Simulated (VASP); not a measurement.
Input for VASP

### INCAR
```
SYSTEM = Cd
PREC = Accurate
ENCUT = 180
EDIFF = 1E-6
NELM = 100
ALGO = Normal
LREAL = .FALSE.
LASPH = .TRUE.
ISMEAR = 1
SIGMA = 0.1
GGA = PE
LMAXMIX = 4
LWAVE = .FALSE.
LCHARG = .FALSE.
ISIF = 3
IBRION = 2
NSW = 40
EDIFFG = -0.01
```

### POSCAR
```
Cd
1
    1.4900000000    -2.5807560000     0.0000000000
    1.4900000000     2.5807560000     0.0000000000
    0.0000000000     0.0000000000     5.6200000000
Cd
2
Direct
  0.3333330000   0.6666670000   0.2500000000
  0.6666670000   0.3333330000   0.7500000000
```

**KPOINTS**
```
Automatic mesh
0
Gamma
11 11 5
0 0 0
```

POTCAR, in this order: Cd (PBE.64 set). Program: vasp_std.

What happens when VASP runs on this input?

There is a fault: ENCUT is too low for a cell relaxation, so a huge false (Pulay) stress makes the first trial step change the cell far too much, and the run breaks down right after it. VASP stops with an error: Orbital orthonormalization failed in the inversion of matrix LAPACK: Routine ZPOTRF failed! kpoint: 1 spin: 1 Possible solutions for this issue are: - Please check whether the atoms are too close to each other. - Decreasing POTIM might help during relaxations or MDs. - Deleting CHGCAR or WAVECAR if incompatible with the structure. - Try calculating without symmetrizing (ISYM = 0 or ISYM = -1). ----> I REFUSE TO CONTINUE WITH THIS SICK JOB ... BYE!!! <----

### standard output
```
 POSCAR found type information on POSCAR Cd
 POSCAR found :  1 types and       2 ions
 Reading from existing POTCAR
 Reading from existing POTCAR
 LDA part: xc-table for (Slater+PW92), standard interpolation
 POSCAR, INCAR and KPOINTS ok, starting setup
 WAVECAR not read
 entering main loop
       N       E                     dE             d eps       ncg     rms          rms(c)
DAV:   1     0.519078427267E+02    0.51908E+02   -0.79143E+03  1872   0.629E+02
DAV:   2     0.859447302385E+00   -0.51048E+02   -0.50678E+02  1760   0.165E+02
DAV:   3     0.620763839466E+00   -0.23868E+00   -0.23861E+00  1768   0.115E+01
DAV:   4     0.620527404678E+00   -0.23643E-03   -0.23643E-03  1880   0.355E-01
DAV:   5     0.620526880412E+00   -0.52427E-06   -0.52394E-06  1784   0.165E-02    0.177E+01
DAV:   6     0.219045446365E+01    0.15699E+01   -0.38754E+00  1544   0.199E+01    0.509E+00
DAV:   7     0.227776925121E+01    0.87315E-01   -0.46334E-01  1600   0.635E+00    0.152E+00
DAV:   8     0.226611511030E+01   -0.11654E-01   -0.12920E-02  1704   0.905E-01    0.298E-01
DAV:   9     0.226592233621E+01   -0.19277E-03   -0.14376E-03  1856   0.327E-01    0.351E-02
DAV:  10     0.226589722783E+01   -0.25108E-04   -0.23434E-05  1800   0.341E-02    0.127E-02
DAV:  11     0.226590231509E+01    0.50873E-05   -0.48734E-06  1776   0.202E-02    0.181E-03
DAV:  12     0.226590226402E+01   -0.51069E-07   -0.71237E-08   960   0.211E-03
   1 F= 0.22659023E+01 E0= 0.22660485E+01  d E =0.226590E+01
 curvature:   0.00 expect dE= 0.000E+00 dE for cont linesearch  0.000E+00
 trial: gam= 0.00000 g(F)=  0.552E-40 g(S)=  0.280E+03 ort = 0.000E+00 (trialstep = 0.100E+01)
 search vector abs. value=  0.280E+03
 bond charge predicted

 -----------------------------------------------------------------------------
|                                                                             |
|     EEEEEEE  RRRRRR   RRRRRR   OOOOOOO  RRRRRR      ###     ###     ###     |
|     E        R     R  R     R  O     O  R     R     ###     ###     ###     |
|     E        R     R  R     R  O     O  R     R     ###     ###     ###     |
|     EEEEE    RRRRRR   RRRRRR   O     O  RRRRRR       #       #       #      |
|     E        R   R    R   R    O     O  R   R                               |
|     E        R    R   R    R   O     O  R    R      ###     ###     ###     |
|     EEEEEEE  R     R  R     R  OOOOOOO  R     R     ###     ###     ###     |
|                                                                             |
|     Orbital orthonormalization failed in the inversion of matrix            |
|     LAPACK: Routine ZPOTRF failed! kpoint: 1 spin: 1                        |
|                                                                             |
|     Possible solutions for this issue are:                                  |
|     - Please check whether the atoms are too close to each other.           |
|     - Decreasing POTIM might help during relaxations or MDs.                |
|     - Deleting CHGCAR or WAVECAR if incompatible with the structure.        |
|     - Try calculating without symmetrizing (ISYM = 0 or ISYM = -1).         |
|                                                                             |
|       ---->  I REFUSE TO CONTINUE WITH THIS SICK JOB ... BYE!!! <----       |
|                                                                             |
 -----------------------------------------------------------------------------
```

To mend it, set ENCUT = 400.

The mended run (PBE GGA, plane waves, VASP's PBE PAW potentials (set 64)) converges, and its OSZICAR ends with
```
  17 F= -.14825866E+01 E0= -.14822215E+01  d E =-.995107E-05
```

The compound is Cd in the hcp structure. The failed run stopped before it could relax the cell; the mended run relaxed it, keeping the plane-wave basis of the starting cell.
